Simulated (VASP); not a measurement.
Consider the following.

```yaml
crystal:
  lattice:
    - [0.00000, 3.33770, 3.33770]
    - [3.33770, 0.00000, 3.33770]
    - [3.33770, 3.33770, 0.00000]
  atoms:
    - { symbol: Mg, position: [0.25000, 0.25000, 0.25000] }
    - { symbol: Mg, position: [0.75000, 0.75000, 0.75000] }
    - { symbol: Sn, position: [0.00000, 0.00000, 0.00000] }
```

Level of theory: r2SCAN meta-GGA, VASP's PBE PAW potentials (set 64) (plane waves; VASP). Run with 520 eV cut-off, 6×6×6 Γ-centred mesh, Gaussian smearing of 0.050 eV, potentials Mg Sn_d.

Question: Give the stress tensor in GPa (positive for a compressed cell).

Answer: 
```
1.64  0.00  0.00
0.00  1.64  0.00
0.00  0.00  1.64
```
The pressure is its mean diagonal, 1.64 GPa.

The compound is Mg2Sn in the antifluorite structure. This cell is one point of a volume scan, at 0.97 of the reference volume.
